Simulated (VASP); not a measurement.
These are PBE GGA, VASP's PBE PAW potentials (set 64) (plane waves; VASP) values and carry that method's errors.

A VASP calculation is set up with these files.

### INCAR
```
# general
SYSTEM =Zn8S5Se3
PREC   =Accurate
ENCUT  =400
LREAL  =Auto
LASPH  =T

# electronic loop
EDIFF  =1E-6
NELM   =100
ALGO   =Normal
LMAXMIX=4

# smearing
ISMEAR =0
SIGMA  =0.05

# functional
GGA    =PE

# ions
IBRION =2
NSW    =60
ISIF   =3
EDIFFG =-0.02

# output
LWAVE  =F
LCHARG =F
```

KPOINTS:
```
Automatic mesh
0
Gamma
3 3 3
0 0 0
```

File POSCAR:
```
Zn8S5Se3
1.0
  0.0000000000   5.5458494786   5.5450512953
  5.5450512953   0.0000000000   5.5450512953
  5.5450512953   5.5458494786   0.0000000000
Zn S Se
8 5 3
Direct
  0.9963597235   0.9968896317   0.0098610131
  0.9931584975   0.0071354035   0.4931584975
  0.0065476015   0.4931584975   0.0071354035
  0.9931584975   0.5065476015   0.4931584975
  0.4968896317   0.0098610131   0.9968896317
  0.5098610131   0.9968896317   0.4963597235
  0.4968896317   0.4963597235   0.9968896317
  0.5071354035   0.4931584975   0.5065476015
  0.1252324312   0.1247675688   0.1247675688
  0.1252324312   0.6252324312   0.1247675688
  0.6250000000   0.1250000000   0.1250000000
  0.6247675688   0.1247675688   0.6252324312
  0.6247675688   0.6252324312   0.6252324312
  0.1255838621   0.1244161379   0.6255838621
  0.1250000000   0.6250000000   0.6250000000
  0.6244161379   0.6255838621   0.1244161379
```

POTCAR, in this order: Zn S Se (PBE.64 set). Program: vasp_std.

Q: What will the output report for the number of irreducible k-points (NKPTS), largest plane-wave count, number of space-group operations, FFT grid (NGX, NGY, NGZ)?

A: 
The number of irreducible k-points (NKPTS) is 6 and the largest plane-wave count is 6233. The number of space-group operations is 8. The FFT grid (NGX, NGY, NGZ) is 54 × 54 × 54.
